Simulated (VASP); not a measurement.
Write the native input for VASP 6.6.1 that does the following.

```
Task                   : single point
Functional             : LDA
Potentials or basis    : VASP PAW LDA potentials, release 64 (Na_pv, Br, Y_sv, K_sv)
Cutoff                 : 520 eV
k mesh                 : 3 × 2 × 2
Occupations            : gaussian, width 0.1 eV
Spin                   : no spin polarisation
Dipole correction      : no
Further INCAR settings : ALGO = Fast; EDIFF = 1e-07; NBANDS = 50
```

The structure of K2NaYBr6 lies in POSCAR:

```
K2NaYBr6
1.0
    0.3264812400      5.0739569700      5.7556486300
    5.8534495600      0.0182118600      6.0639180100
    5.8778114600      5.4065872400     -0.0061500300
Na Br Y K
1 6 1 2
Direct
    0.4929208483      0.5202073657      0.4842283618
    0.7713400389      0.2652175425      0.2254737923
    0.2322294959      0.7727501461      0.2438862548
    0.2551374166      0.7220047969      0.7862097637
    0.7522658498      0.2597733127      0.7303992921
    0.2325443380      0.2397954038      0.7665277061
    0.7833114510      0.7676350126      0.2484960073
    0.9687322852      0.0124514050     -0.0000082665
    0.2635111016      0.2568082411      0.2511255240
    0.7505645580      0.7578573036      0.7546991397
```

The cell was built by a generator and needn't be a form met in nature.

One way to write it, as run:

INCAR

```
ALGO = Fast
EDIFF = 1E-7
ENCUT = 520
GGA = CA
ISIF = 2
ISMEAR = 0
LASPH = T
LCHARG = F
LREAL = F
LWAVE = F
NBANDS = 50
NELM = 80
PREC = Accurate
SIGMA = 0.1
```

KPOINTS

```
k-points
0
Gamma
  3 2 2
```

Potentials or basis: VASP PAW LDA potentials, release 64 (Na_pv, Br, Y_sv, K_sv).

Launch:

```sh
$ cat potpaw_LDA.64/Na_pv/POTCAR potpaw_LDA.64/Br/POTCAR potpaw_LDA.64/Y_sv/POTCAR potpaw_LDA.64/K_sv/POTCAR > POTCAR
$ mpirun -np 1 vasp_std > vasp.out
```

It gave:

The pressure is -0.5 GPa. The largest force is 1.641 eV/Å and the band gap on the k mesh is 3.26 eV, direct.

Caveat: the k mesh is coarse (spacing up to 0.48 Å⁻¹), so the values aren't converged; an odd mesh through Γ misses points on the zone boundary, where band edges often lie; forces of over 1 eV/Å show positions far from the minimum, so gaps and moduli don't describe the material at rest.

Wall time 7.5 min on 1 thread of Intel(R) Xeon(R) 6975P-C (Granite Rapids), on a shared host, peak memory 0.49 GiB.
